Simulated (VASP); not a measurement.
The input files of a VASP run:

### POSCAR
```
Zr
1
    1.6150280107    -2.7972439491     0.0000000000
    1.6150068473     2.7972373957     0.0000000000
    0.0000000000     0.0000000000     5.1500108017
Zr
2
Direct
  0.3333330000   0.6666670000   0.2500000000
  0.6666670000   0.3333330000   0.7500000000
```

**KPOINTS**
```
Automatic mesh
0
Gamma
10 10 6
0 0 0
```

**INCAR**
```
SYSTEM = Zr
PREC = Accurate
ENCUT = 400
EDIFF = 1E-6
NELM = 100
ALGO = Normal
LREAL = .FALSE.
LASPH = .TRUE.
ISMEAR = 1
SIGMA = 0.1
GGA = PE
LMAXMIX = 4
LWAVE = .FALSE.
LCHARG = .FALSE.
ISIF = 2
```

POTCAR, in this order: Zr_sv (PBE.64 set). Program: vasp_std.

### Question
One choice in this input is risky. Which, and does it do harm here?

### Answer
The risk: the lattice vectors carry noise near SYMPREC. Here it hides the hexagonal symmetry: VASP finds 8 symmetry operations instead of 24, and so needs 124 k-points instead of 56. The results hardly suffer: the run (PBE GGA, plane waves, VASP's PBE PAW potentials (set 64)) converges to nearly the same energy as with the clean cell, and the pressure is 0.16 GPa instead of 0.18 GPa.
### OSZICAR
```
       N       E                     dE             d eps       ncg     rms          rms(c)
DAV:   1     0.181276496390E+03    0.18128E+03   -0.12145E+04  4000   0.124E+03
DAV:   2    -0.516087335480E+01   -0.18644E+03   -0.18493E+03  5016   0.371E+02
DAV:   3    -0.175641834081E+02   -0.12403E+02   -0.12345E+02  7688   0.689E+01
DAV:   4    -0.177430951053E+02   -0.17891E+00   -0.17891E+00  4304   0.962E+00
DAV:   5    -0.177474241765E+02   -0.43291E-02   -0.43290E-02  6304   0.103E+00    0.143E+01
DAV:   6    -0.171510355151E+02    0.59639E+00   -0.95464E-01  4104   0.862E+00    0.565E+00
DAV:   7    -0.170347312759E+02    0.11630E+00   -0.62313E-01  5680   0.606E+00    0.112E+00
DAV:   8    -0.170403821157E+02   -0.56508E-02   -0.39912E-02  5216   0.166E+00    0.281E-01
DAV:   9    -0.170405571477E+02   -0.17503E-03   -0.17352E-03  4848   0.431E-01    0.391E-02
DAV:  10    -0.170405112974E+02    0.45850E-04   -0.38658E-05  5864   0.424E-02    0.231E-02
DAV:  11    -0.170405107714E+02    0.52595E-06   -0.10280E-05  4488   0.397E-02    0.444E-03
DAV:  12    -0.170405107500E+02    0.21405E-07   -0.31808E-07  2984   0.450E-03
   1 F= -.17040511E+02 E0= -.17040762E+02  d E =0.753421E-03
```

The compound is Zr in the hcp structure. The cell was not relaxed at this level.
